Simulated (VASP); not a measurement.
VASP runs on Ge (diamond) share one base input (PBE GGA, plane waves, VASP's PBE PAW potentials (set 64)) and change the settings named in each case.

**INCAR**
```
SYSTEM = Ge
PREC = Accurate
ENCUT = 400
EDIFF = 1E-6
NELM = 100
ALGO = Normal
LREAL = .FALSE.
LASPH = .TRUE.
ISMEAR = 0
SIGMA = 0.05
GGA = PE
LMAXMIX = 4
LWAVE = .FALSE.
LCHARG = .FALSE.
ISIF = 2
```

File KPOINTS:
```
Automatic
0
Gamma
 7 7 7
```

File POSCAR:
```
Ge
1
    0.0000000000     2.8855800000     2.8855800000
    2.8855800000     0.0000000000     2.8855800000
    2.8855800000     2.8855800000     0.0000000000
Ge
2
Direct
  0.0000000000   0.0000000000   0.0000000000
  0.2500000000   0.2500000000   0.2500000000
```

POTCAR, in this order: Ge_d (PBE.64 set). Program: vasp_std.

```json
[
 {"change": "base run", "pressure (GPa)": "-0.64", "electronic steps": "12"},
 {"change": "AMIX = 0.05, BMIX = 0.0001, IMIX = 1", "pressure (GPa)": "0.73", "electronic steps": "70"},
 {"change": "AMIX = 0.1, BMIX = 1.0, IMIX = 1", "pressure (GPa)": "-0.55", "electronic steps": "63"},
 {"change": "AMIX = 0.2, BMIX = 1.0, IMIX = 4", "pressure (GPa)": "-0.64", "electronic steps": "13"},
 {"change": "AMIX = 0.1, BMIX = 3.0, IMIX = 1 (not converged)", "pressure (GPa)": "-0.35", "electronic steps": "100"},
 {"change": "AMIX = 0.1, BMIX = 3.0, IMIX = 4", "pressure (GPa)": "-1.37", "electronic steps": "11"}
]
```
  The base run's pressure lies -0.34 GPa from that at 800 eV (Pulay error).
  Mixing settings change only the path to self-consistency, not the ground state. The pressures differ because the converged runs stop on small energy changes (EDIFF) while the density can still be off, and pressure is more sensitive to that than energy. The unconverged run stopped at the limit of 100 steps (NELM) instead. A tighter EDIFF, with enough steps to reach it, should bring them together.

Left out are runs that ran out of time, are held back, or changed the cell or the kind of run, fixed moments of cells without a moment, rows past the twelfth, gaps on odd meshes, pressures of charged cells and columns that move by less than the noise.

The compound is Ge in the diamond structure. The cell was not relaxed at this level.
